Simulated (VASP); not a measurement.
Level of theory: RPBE GGA, VASP's PBE PAW potentials (set 64) (plane waves; VASP). For the first row: Numerical set-up: 520 eV cut-off, 7×7×7 Γ-centred mesh, Gaussian smearing of 0.050 eV, potentials Li_sv S.

| system | energy (eV/atom) |
|---|---|
| Li2S (antifluorite) | -3.8186 |
| Li atom | -0.2755 |
| S atom | -1.1254 |

Atoms are spin-polarised in a large box without symmetry, with the spin fixed by Hund's rule, and may not be in the lowest state of each functional; no zero-point energy is added.

### Question
What is the cohesive energy per atom of Li₂S?

### Answer
The references average (2×(-0.2755) + 1×(-1.1254))/3 = -0.5588 eV, so the cohesive energy is -0.5588 − (-3.8186) = 3.260 eV/atom.
